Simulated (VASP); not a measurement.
Output of a VASP run:

File OSZICAR:
```
       N       E                     dE             d eps       ncg     rms          rms(c)
DAV:   1     0.454919993351E+02    0.45492E+02   -0.11291E+04  3700   0.128E+03
DAV:   2    -0.186092932901E+02   -0.64101E+02   -0.62991E+02  4562   0.260E+02
DAV:   3    -0.205459389376E+02   -0.19366E+01   -0.19070E+01  4976   0.303E+01
DAV:   4    -0.205639417065E+02   -0.18003E-01   -0.17994E-01  4178   0.367E+00
DAV:   5    -0.205642242708E+02   -0.28256E-03   -0.28254E-03  5090   0.371E-01    0.658E+01
DAV:   6    -0.200245314279E+02    0.53969E+00   -0.56689E-01  3872   0.574E+00    0.387E+01
DAV:   7    -0.198403634089E+02    0.18417E+00   -0.86432E-01  3936   0.686E+00    0.202E+00
DAV:   8    -0.198319032920E+02    0.84601E-02   -0.33547E-02  4256   0.146E+00    0.772E-01
DAV:   9    -0.198310244446E+02    0.87885E-03   -0.58775E-03  4718   0.604E-01    0.338E-01
DAV:  10    -0.198310136215E+02    0.10823E-04   -0.11325E-04  4646   0.890E-02    0.102E-01
DAV:  11    -0.198310181935E+02   -0.45720E-05   -0.11306E-05  4628   0.297E-02    0.427E-02
DAV:  12    -0.198310189657E+02   -0.77215E-06   -0.77072E-07  4712   0.679E-03    0.948E-03
DAV:  13    -0.198310189281E+02    0.37521E-07   -0.26831E-08  2974   0.159E-03
   1 F= -.19831019E+02 E0= -.19830684E+02  d E =-.100526E-02
```

OUTCAR:
```
------------------------ aborting loop because EDIFF is reached ----------------------------------------
  FORCE on cell =-STRESS in cart. coord.  units (eV):
  Direction    XX          YY          ZZ          XY          YZ          ZX
  --------------------------------------------------------------------------------------
  Total        0.0666383      0.0666383      0.2390482      0.0000000      0.0000000      0.0000000
  in kB        2.3785636      2.3785635      8.5325006      0.0000000      0.0000000      0.0000000
  external PRESSURE =       4.4298759 kB  Pullay stress =       0.0000000 kB
  volume of cell :       44.89
      direct lattice vectors                 reciprocal lattice vectors
     1.600458709 -2.772075761  0.000000000     0.312410434 -0.180370251  0.000000000
     1.600458709  2.772075761  0.000000000     0.312410434  0.180370251  0.000000000
     0.000000000  0.000000000  5.058713516     0.000000000  0.000000000  0.197678717
 POSITION                                       TOTAL-FORCE (eV/Angst)
 -----------------------------------------------------------------------------------
      1.60046      0.92403      1.36468         0.000000     -0.000000     -0.397490
      1.60046     -0.92403      3.79404        -0.000000      0.000000      0.397490
 -----------------------------------------------------------------------------------
    total drift:                               -0.000000     -0.000011     -0.000004
  FREE ENERGIE OF THE ION-ELECTRON SYSTEM (eV)
  ---------------------------------------------------
  free  energy   TOTEN  =       -19.8310189281 eV

  energy  without entropy=      -19.8300136691  energy(sigma->0) =      -19.83068384
```
(Selected blocks of OUTCAR.)

**POSCAR**
```
Hf
1
    1.6004587090    -2.7720757610     0.0000000000
    1.6004587090     2.7720757610     0.0000000000
    0.0000000000     0.0000000000     5.0587135159
Hf
2
Direct
  0.3333330000   0.6666670000   0.2697678717
  0.6666670000   0.3333330000   0.7500000000
```

**Question.** Reconstruct the remaining input files.

**Answer.** This is not unique; one that fits is the input of the run itself, PBE GGA, plane waves, VASP's PBE PAW potentials (set 64).

INCAR:
```
EDIFF = 1E-7   # SCF stop (eV)
LASPH = .True.
SYSTEM = Hf
NELM = 100   # most electronic steps
PREC = Accurate
LMAXMIX = 6   # l cut-off of mixed one-centre charges
GGA = PE   # PBE
ISIF = 2   # forces and stress, cell fixed
LCHARG = .False.
LWAVE = .False.
LREAL = .False.
SIGMA = 0.1   # width (eV)
ALGO = Normal   # blocked Davidson
ENCUT = 480   # plane-wave cut-off (eV)
ISMEAR = 1   # Methfessel-Paxton
```

**KPOINTS**
```
Automatic mesh
0
Gamma
12 12 8
0 0 0
```

POTCAR, in this order: Hf_pv (PBE.64 set). Program: vasp_std.

The compound is Hf in the hcp structure. This cell was strained or had an atom moved on purpose.
